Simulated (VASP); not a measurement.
Consider the following.

```
CELL_PARAMETERS angstrom
      3.95325     0.00000     0.00000
     -1.97663     3.42362     0.00000
      0.00000     0.00000     6.41848
ATOMIC_POSITIONS crystal
  Ca 0.34075 0.67086 0.24945
  Ca 0.65924 0.32914 0.75055
```

Method: LDA (Ceperley-Alder, Perdew-Zunger), VASP's LDA PAW potentials (set 64) (plane waves; VASP). Run with 300 eV cut-off, 6×6×3 Γ-centred mesh, Fermi-Dirac smearing of 0.10 eV, potentials Ca_sv.

At this cut-off the stress carries a Pulay error, which pulls relaxed volumes low. Energy and stress use the plane-wave basis of the starting cell.

Task: The ions, cell shape and volume are relaxed. Which structure does the run end with?

Result: 
```
CELL_PARAMETERS angstrom
      3.73990    -0.01326    -0.00013
     -1.88143     3.26106    -0.00001
     -0.00021    -0.00015     6.25513
ATOMIC_POSITIONS crystal
  Ca 0.33973 0.67027 0.24984
  Ca 0.66027 0.32973 0.75016
```
Space group Cmcm (63), at a tolerance of 0.03 Å. This is a slightly distorted hcp structure. The small distortion may be left over from the displaced start, the force threshold and the coarse k-mesh, so it doesn't show that hcp Ca prefers Cmcm.

Task: How do energy and volume change from the first to the last step?

Result: The energy (σ→0) changes by -41.4 meV/atom and the volume by -12.4 %, in 6 ionic steps.

The structure was generated: Ca was put into an ordered model structure, which need not be its known phase. In the starting cell atoms are displaced from their ideal sites. This run relaxes it. Symmetry was kept, so distortions that lower it aren't found. The k-mesh is coarse (spacing up to 0.33 per Å, 2π included), so the numbers may not be converged in it. The run is one of a series of settings (EDIFFG = -0.01, IBRION = 2, ISIF = 3, NSW = 50 against the base run), some of them coarse on purpose.
